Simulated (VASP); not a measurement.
All values below come from PBEsol GGA, VASP's PBE PAW potentials (set 64) (plane waves; VASP).

VASP ran on this input.

### KPOINTS
```
Automatic mesh
0
Gamma
6 6 6
0 0 0
```

**INCAR**
```
SYSTEM = Li2S
PREC = Accurate
ENCUT = 600
EDIFF = 1E-7
NELM = 100
ALGO = Normal
LREAL = .FALSE.
LASPH = .TRUE.
ISMEAR = 0
SIGMA = 0.05
GGA = PS
LWAVE = .FALSE.
LCHARG = .FALSE.
ISIF = 3
IBRION = 2
NSW = 40
EDIFFG = -0.01
PSTRESS = 200
```

**POSCAR**
```
Li2S
1
    0.0000000000     2.8272200709     2.8272200709
    2.8272200709     0.0000000000     2.8272200709
    2.8272200709     2.8272200709     0.0000000000
Li S
2 1
Direct
  0.2500000000   0.2500000000   0.2500000000
  0.7500000000   0.7500000000   0.7500000000
  0.0000000000   0.0000000000   0.0000000000
```

POTCAR, in this order: Li_sv S (PBE.64 set). Program: vasp_std.

Energy and stress use the plane-wave basis of the starting cell.

Question: Estimate the energy per atom (σ→0), volume per atom, band gap (on the k-mesh).

Answer: 
The energy per atom (σ→0) is -3.945 eV/atom. The band gap (on the k-mesh) comes out as 2.85 eV. The volume per atom is 11.43 Å³/atom.

OSZICAR:
```
...
DAV:   1    -0.118364291373E+02   -0.42524E-01   -0.52048E-02   358   0.191E+00    0.423E-01
DAV:   2    -0.118346359598E+02    0.17932E-02   -0.83851E-03   424   0.669E-01    0.198E-01
DAV:   3    -0.118342027117E+02    0.43325E-03   -0.12345E-03   352   0.228E-01    0.110E-01
DAV:   4    -0.118341768738E+02    0.25838E-04   -0.68085E-05   496   0.608E-02    0.578E-02
DAV:   5    -0.118341688791E+02    0.79947E-05   -0.20515E-05   514   0.380E-02    0.149E-02
DAV:   6    -0.118341689375E+02   -0.58427E-07   -0.35027E-06   444   0.182E-02    0.376E-03
DAV:   7    -0.118341689771E+02   -0.39598E-07   -0.13482E-07   276   0.376E-03
   3 F= -.75546904E+01 E0= -.75546904E+01  d E =-.819961E+00
```

The compound is Li2S in the antifluorite structure. This run relaxes it under an external pressure of 20 GPa, where Li2S is known to prefer the anticotunnite structure. F and E0 in the last line of OSZICAR include the pressure–volume term; the energy per atom above leaves it out. Symmetry was kept, so distortions that lower it aren't found.
